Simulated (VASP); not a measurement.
VASP runs on FePt (L1_0) share one base input (PBE GGA, plane waves, VASP's PBE PAW potentials (set 64)) and change the settings named in each case.

POSCAR:
```
FePt
1
    2.7274710000     0.0000000000     0.0000000000
    0.0000000000     2.7940870000     0.0000000000
    0.0000000000     0.0000000000     3.6769520000
Fe Pt
1 1
Direct
  0.0000000000   0.0000000000   0.0000000000
  0.5282590000   0.5000000000   0.5000000000
```

INCAR:
```
SYSTEM = FePt
PREC = Accurate; ENCUT = 400; LREAL = .FALSE.
LASPH = .TRUE.
EDIFF = 1E-6; NELM = 100; ALGO = Normal
LMAXMIX = 6
ISMEAR = 1; SIGMA = 0.1
GGA = PE
MAGMOM = 3.0 0.0
ISPIN = 2
ISIF = 2
LWAVE = .FALSE.; LCHARG = .FALSE.; LORBIT = 10
```

### KPOINTS
```
kpoints
0
G
 12 12 9
```

POTCAR, in this order: Fe Pt (PBE.64 set). Program: vasp_std.

```tsv
change	E(σ→0) (eV/atom)	pressure (GPa)	largest force (eV/Å)	moment (μB)	−TS (eV)	electronic steps
base run	-7.3876	0.20	0.320	3.35	-0.0008	15
NBANDS = 10	…	…	…	…	…	22
NBANDS = 11	…	…	…	…	…	15
NBANDS = 19	-7.3876	0.21	0.320	3.35	-0.0008	15
NBANDS = 30	-7.3876	0.22	0.320	3.35	-0.0008	15
```

Problem. Complete the blanks.

Solution. 
- NBANDS = 10, E(σ→0) (eV/atom): -7.1453
- NBANDS = 10, pressure (GPa): -7.86
- NBANDS = 10, largest force (eV/Å): 0.254
- NBANDS = 10, moment (μB): 1.99
- NBANDS = 10, −TS (eV): 0.0002
- NBANDS = 11, E(σ→0) (eV/atom): -7.3742
- NBANDS = 11, pressure (GPa): -0.20
- NBANDS = 11, largest force (eV/Å): 0.314
- NBANDS = 11, moment (μB): 3.27
- NBANDS = 11, −TS (eV): -0.0006

Unless said otherwise, spin-orbit coupling is left out, though it shifts the bands of the heavy elements here.

Left out are runs that ran out of time, are held back, or changed the cell or the kind of run, fixed moments of cells without a moment, rows past the twelfth, gaps on odd meshes, pressures of charged cells and columns that move by less than the noise.

The compound is FePt in the L1_0 structure. The cell was not relaxed at this level, it is distorted from the ideal structure. The spin order is the one that the start imposed; others were not tried in this run.
